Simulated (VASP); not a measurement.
These are PBE GGA with D4 dispersion, VASP's PBE PAW potentials (set 64) (plane waves; VASP 6.6.1) values and carry that method's errors.

The input files of a VASP run:

File KPOINTS:
```
k-points along high-symmetry lines
10
Line-mode
Reciprocal
  0.000000   0.000000   0.000000 ! GAMMA
  0.000000   0.500000   0.000000 ! X

  0.000000   0.500000   0.000000 ! X
  0.500000   0.500000   0.000000 ! M

  0.500000   0.500000   0.000000 ! M
  0.000000   0.000000   0.000000 ! GAMMA

  0.000000   0.000000   0.000000 ! GAMMA
  0.000000   0.000000   0.500000 ! Z

  0.000000   0.000000   0.500000 ! Z
  0.000000   0.500000   0.500000 ! R

  0.000000   0.500000   0.500000 ! R
  0.500000   0.500000   0.500000 ! A

  0.500000   0.500000   0.500000 ! A
  0.000000   0.000000   0.500000 ! Z

  0.000000   0.500000   0.000000 ! X
  0.000000   0.500000   0.500000 ! R

  0.500000   0.500000   0.000000 ! M
  0.500000   0.500000   0.500000 ! A
```

POSCAR:
```
ZnF2
1
    4.7641465603    -0.0000000000     0.0000000000
    0.0000000000     4.7641465603     0.0000000000
    0.0000000000     0.0000000000     3.1799658308
Zn F
2 4
Direct
  0.0000000000   0.0000000000   0.0000000000
  0.5000000000   0.5000000000   0.5000000000
  0.3034521530   0.3034521530   0.0000000000
  0.8034521530   0.1965478470   0.5000000000
  0.1965478470   0.8034521530   0.5000000000
  0.6965478470   0.6965478470   0.0000000000
```

**INCAR**
```
SYSTEM = ZnF2
PREC = Accurate
ENCUT = 520
EDIFF = 1E-7
NELM = 100
ALGO = Normal
LREAL = .FALSE.
LASPH = .TRUE.
ISMEAR = 0
SIGMA = 0.05
GGA = PE
IVDW = 13
LMAXMIX = 4
LWAVE = .FALSE.
LCHARG = .FALSE.
LORBIT = 11
ICHARG = 11
```

POTCAR, in this order: Zn F (PBE.64 set). Program: vasp_std. Read from the step before: CHGCAR.

The run wrote:

**OSZICAR**
```
       N       E                     dE             d eps       ncg     rms          rms(c)
DAV:   1     0.587600909698E+03    0.58760E+03   -0.27672E+04  5596   0.229E+03
DAV:   2     0.421413834400E+02   -0.54546E+03   -0.52449E+03  6277   0.538E+02
DAV:   3    -0.216824507994E+02   -0.63824E+02   -0.63133E+02  6441   0.188E+02
DAV:   4    -0.231034590832E+02   -0.14210E+01   -0.14190E+01  6294   0.312E+01
DAV:   5    -0.231168216180E+02   -0.13363E-01   -0.13361E-01  6462   0.278E+00
DAV:   6    -0.231170338777E+02   -0.21226E-03   -0.21225E-03  6385   0.310E-01
DAV:   7    -0.231170387035E+02   -0.48259E-05   -0.48258E-05  6462   0.404E-02
DAV:   8    -0.231170388409E+02   -0.13740E-06   -0.13740E-06  5961   0.604E-03
DAV:   9    -0.231170388452E+02   -0.42528E-08   -0.42995E-08  4589   0.973E-04
   1 F= -.23934933E+02 E0= -.23934933E+02  d E =-.187603E-12
```

File OUTCAR:
```
 val. band max:       -1.5444418482   @ k =   0.0000   0.0000   0.0000

 cond. band min:       1.8883230274   @ k =   0.0000   0.0000   0.0000



 k-point     1 :       0.0000    0.0000    0.0000
  band No.  band energies     occupation
      1     -23.0789      2.00000
      2     -22.3751      2.00000
      3     -22.3751      2.00000
      4     -22.3435      2.00000
      5      -7.4055      2.00000
      6      -6.6114      2.00000
      7      -5.8879      2.00000
      8      -5.8879      2.00000
      9      -5.7742      2.00000
     10      -4.6269      2.00000
     11      -4.6269      2.00000
     12      -4.5461      2.00000
     13      -4.5146      2.00000
     14      -4.4790      2.00000
     15      -4.4373      2.00000
     16      -4.4373      2.00000
     17      -4.3821      2.00000
     18      -4.0087      2.00000
     19      -3.3805      2.00000
     20      -3.0727      2.00000
     21      -2.8665      2.00000
     22      -2.8665      2.00000
     23      -2.5272      2.00000
     24      -1.8482      2.00000
     25      -1.8482      2.00000
     26      -1.5444      2.00000
     27       1.8883      0.00000
     28       7.5452      0.00000
     29       8.0863      0.00000
     30       8.0863      0.00000
     31      11.9014      0.00000

 k-point     2 :       0.0000    0.0556    0.0000
  band No.  band energies     occupation
      1     -23.0745      2.00000
      2     -22.3914      2.00000
      3     -22.3741      2.00000
      4     -22.3328      2.00000
      5      -7.3909      2.00000
      6      -6.6062      2.00000
      7      -5.8872      2.00000
      8      -5.8866      2.00000
      9      -5.7661      2.00000
     10      -4.7054      2.00000
     11      -4.6992      2.00000
     12      -4.5642      2.00000
     13      -4.5140      2.00000
     14      -4.4537      2.00000
     15      -4.4446      2.00000
     16      -4.3794      2.00000
     17      -4.3295      2.00000
     18      -3.9911      2.00000
...
```

The density is held fixed in this step, so its total energy and stress have no physical meaning.

The compound is ZnF2 in the rutile structure. It was relaxed first.
